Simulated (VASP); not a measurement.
Given:

```
Ru
1.0
    1.35352    -2.34437     0.00000
    1.35352     2.34437     0.00000
    0.00000     0.00000     4.26302
Ru
2
Direct
  0.33333   0.66667   0.25000
  0.66667   0.33333   0.75000
```

Method: r2SCAN meta-GGA, VASP's PBE PAW potentials (set 64) (plane waves; VASP 6.6.1). Numerical set-up: 480 eV cut-off, 18×18×10 Γ-centred mesh, first-order Methfessel-Paxton smearing of 0.10 eV, potentials Ru_pv.

Each row applies one change to this cell, which was relaxed at other settings and keeps the small stress of the first row; at a fixed cut-off the stress holds a Pulay part, so it need not integrate to ΔE exactly. Stress is in GPa, positive when the cell is compressed.

| change | ΔE (meV/atom) | σxx | σyy | σzz | largest shear component, with its sign (GPa) | largest force (eV/Å) |
|---|---|---|---|---|---|---|
| none | 0.0 | 0.16 | 0.16 | 1.39 | 0.00 | 0.000 |
| isotropic strain of +0.5 % | 2.3 | -4.64 | -4.64 | -3.79 | 0.00 | 0.000 |
| isotropic strain of -0.5 % | 4.2 | 5.36 | 5.36 | 6.98 | 0.00 | 0.000 |
| isotropic strain of +1.0 % | 10.7 | -9.09 | -9.09 | -8.58 | 0.00 | 0.000 |
| isotropic strain of -1.0 % | 15.2 | 10.96 | 10.96 | 13.01 | 0.00 | 0.000 |
| isotropic strain of +1.5 % | 24.9 | -13.19 | -13.19 | -13.01 | 0.00 | 0.000 |
| isotropic strain of -1.5 % | 33.5 | 17.00 | 17.00 | 19.52 | 0.00 | 0.000 |
| isotropic strain of +2.0 % | 44.6 | -16.97 | -16.97 | -17.10 | 0.00 | 0.000 |
| isotropic strain of -2.0 % | 59.5 | 23.50 | 23.50 | 26.51 | 0.00 | 0.000 |
| isotropic strain of +2.5 % | 69.3 | -20.44 | -20.44 | -20.86 | 0.00 | 0.000 |
| isotropic strain of -2.5 % | 93.6 | 30.48 | 30.48 | 34.04 | 0.00 | 0.000 |
| isotropic strain of +3.0 % | 98.9 | -23.62 | -23.62 | -24.32 | 0.00 | 0.000 |
| isotropic strain of -3.0 % | 136.2 | 37.99 | 37.99 | 42.12 | 0.00 | 0.000 |

Failed runs are left out, and for metals the shear rows, which the mesh's noise covers.

The compound is Ru in the hcp structure.
